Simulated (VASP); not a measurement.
The input files of a VASP run:

### KPOINTS
```
Automatic mesh
0
Gamma
2 2 2
0 0 0
```

INCAR:
```
SYSTEM = CuZn
PREC = Accurate
ENCUT = 400
EDIFF = 1E-6
NELM = 25
ALGO = VeryFast
LREAL = .FALSE.
LASPH = .TRUE.
ISMEAR = 1
SIGMA = 0.1
GGA = PE
LMAXMIX = 4
LWAVE = .FALSE.
LCHARG = .FALSE.
ISIF = 2
HFSCREEN = 0.2
AEXX = 0.25
LHFCALC = .TRUE.
PRECFOCK = Fast
ISYM = 3
```

File POSCAR:
```
CuZn
1
    2.9500000000     0.0000000000     0.0000000000
    0.0000000000     2.9500000000     0.0000000000
    0.0000000000     0.0000000000     2.9500000000
Zn Cu
1 1
Direct
  0.5000000000   0.5000000000   0.5000000000
  0.0000000000   0.0000000000   0.0000000000
```

POTCAR, in this order: Zn Cu (PBE.64 set). Program: vasp_std.

The run wrote:

**standard output**
```
 POSCAR found type information on POSCAR ZnCu
 POSCAR found :  2 types and       2 ions
 Reading from existing POTCAR
 Reading from existing POTCAR
 LDA part: xc-table for (Slater+PW92), standard interpolation
 POSCAR, INCAR and KPOINTS ok, starting setup
 WAVECAR not read
 entering main loop
       N       E                     dE             d eps       ncg     rms          rms(c)
RMM:   1    -0.689636265872E+03   -0.68964E+03   -0.82973E+03    60   0.196E+03
RMM:   2    -0.774878903133E+03   -0.85243E+02   -0.12754E+03    60   0.351E+02
RMM:   3    -0.770260651687E+03    0.46183E+01   -0.12951E+02    60   0.192E+02
RMM:   4    -0.770240256431E+03    0.20395E-01   -0.29375E+01    60   0.850E+01
RMM:   5    -0.770354026733E+03   -0.11377E+00   -0.12166E+01    60   0.524E+01
RMM:   6    -0.770311102407E+03    0.42924E-01   -0.87120E+00    60   0.335E+01
RMM:   7    -0.770423595811E+03   -0.11249E+00   -0.80235E+00    60   0.328E+01
RMM:   8    -0.770253969577E+03    0.16963E+00   -0.77553E+00    60   0.277E+01
RMM:   9    -0.770135272464E+03    0.11870E+00   -0.46141E+00   187   0.300E+01
RMM:  10    -0.770249226284E+03   -0.11395E+00   -0.33583E+00   188   0.158E+01
RMM:  11    -0.770279455656E+03   -0.30229E-01   -0.31545E+00   185   0.150E+01
RMM:  12    -0.770216526718E+03    0.62929E-01   -0.31746E+00   200   0.149E+01    0.664E+00
RMM:  13     0.115136443657E+03    0.88535E+03   -0.59096E+01   234   0.130E+02    0.164E+01
RMM:  14     0.112404819004E+03   -0.27316E+01   -0.59932E+01   224   0.136E+02    0.107E+01
RMM:  15     0.118832595077E+03    0.64278E+01   -0.44334E+01   216   0.990E+01    0.984E+00
RMM:  16     0.115137734554E+03   -0.36949E+01   -0.24943E+01   215   0.838E+01    0.871E+00
RMM:  17     0.118606705236E+03    0.34690E+01   -0.28034E+01   208   0.819E+01    0.828E+00
RMM:  18     0.116025232130E+03   -0.25815E+01   -0.18744E+01   208   0.721E+01    0.777E+00
RMM:  19     0.118622074294E+03    0.25968E+01   -0.22252E+01   206   0.725E+01    0.775E+00
RMM:  20     0.116095269928E+03   -0.25268E+01   -0.17672E+01   210   0.687E+01    0.766E+00
RMM:  21     0.118653759369E+03    0.25585E+01   -0.21517E+01   208   0.712E+01    0.764E+00
RMM:  22     0.116134020324E+03   -0.25197E+01   -0.17146E+01   212   0.679E+01    0.761E+00
RMM:  23     0.118653340318E+03    0.25193E+01   -0.21198E+01   207   0.705E+01    0.761E+00
RMM:  24     0.116142081965E+03   -0.25113E+01   -0.16925E+01   213   0.673E+01    0.759E+00
RMM:  25     0.118662623671E+03    0.25205E+01   -0.21003E+01   209   0.704E+01

 -----------------------------------------------------------------------------
|                                                                             |
|           W    W    AA    RRRRR   N    N  II  N    N   GGGG   !!!           |
|           W    W   A  A   R    R  NN   N  II  NN   N  G    G  !!!           |
|           W    W  A    A  R    R  N N  N  II  N N  N  G       !!!           |
|           W WW W  AAAAAA  RRRRR   N  N N  II  N  N N  G  GGG   !            |
|           WW  WW  A    A  R   R   N   NN  II  N   NN  G    G                |
|           W    W  A    A  R    R  N    N  II  N    N   GGGG   !!!           |
|                                                                             |
|     The electronic self-consistency was not achieved in the given           |
|     number of steps (NELM). The forces and other quantities evaluated       |
|     might not be reliable so examine the results carefully. If you find     |
|     spurious results, we suggest increasing NELM, if you were close to      |
|     convergence or switching to a different ALGO or adjusting the           |
|     density mixing parameters otherwise.                                    |
|                                                                             |
 -----------------------------------------------------------------------------

   1 F= 0.11866262E+03 E0= 0.11866572E+03  d E =-.929480E-02
```

File OUTCAR:
```
------------------------ aborting loop EDIFF was not reached (unconverged)  ----------------------------
  FORCE on cell =-STRESS in cart. coord.  units (eV):
  Direction    XX          YY          ZZ          XY          YZ          ZX
  --------------------------------------------------------------------------------------
  Total     -265.3183359   -265.3183359   -265.3183359     -0.0000000     -0.0000000     -0.0000000
  in kB   -16558.1494877 -16558.1494877 -16558.1494877     -0.0000000     -0.0000000     -0.0000000
  external PRESSURE =  -16558.1494877 kB  Pullay stress =       0.0000000 kB
  volume of cell :       25.67
      direct lattice vectors                 reciprocal lattice vectors
     2.950000000  0.000000000  0.000000000     0.338983051  0.000000000  0.000000000
     0.000000000  2.950000000  0.000000000     0.000000000  0.338983051  0.000000000
     0.000000000  0.000000000  2.950000000     0.000000000  0.000000000  0.338983051
 POSITION                                       TOTAL-FORCE (eV/Angst)
 -----------------------------------------------------------------------------------
      1.47500      1.47500      1.47500         0.000000      0.000000      0.000000
      0.00000      0.00000      0.00000         0.000000      0.000000      0.000000
 -----------------------------------------------------------------------------------
    total drift:                               -0.015498     -0.014148      0.008203
  FREE ENERGIE OF THE ION-ELECTRON SYSTEM (eV)
  ---------------------------------------------------
  free  energy   TOTEN  =       118.6626236707 eV

  energy  without entropy=      118.6719184698  energy(sigma->0) =      118.66572194

  exchange ACFDT corr.  =        -0.12760609  see jH, gK, PRB 81, 115126
```
(Selected blocks of OUTCAR.)

**Question.** From input and log, find the fault in this run and mend it.

**Answer.** The cause: a hybrid functional was run with ALGO = VeryFast. Convergence was not reached. Against the sound run, the energy per atom (σ→0) rises by 61.993 eV/atom; the pressure falls by 1650.22 GPa. To mend it, set ALGO = Normal and raise NELM to 100: the mended run needs 70 electronic steps, more than the 25 allowed here.

The mended run (HSE06 screened hybrid, plane waves, VASP's PBE PAW potentials (set 64)) converges, and its OSZICAR ends with
```
   1 F= -.53233245E+01 E0= -.53202167E+01  d E =-.932320E-02
```

The compound is CuZn in the CsCl type structure. The cell was not relaxed at this level. The 2×2×2 k-mesh, kept in the mended run, is too coarse for a metal, so its energy is not converged with respect to k-points. The electron count is odd and the run is not spin-polarised, which forces a metal.
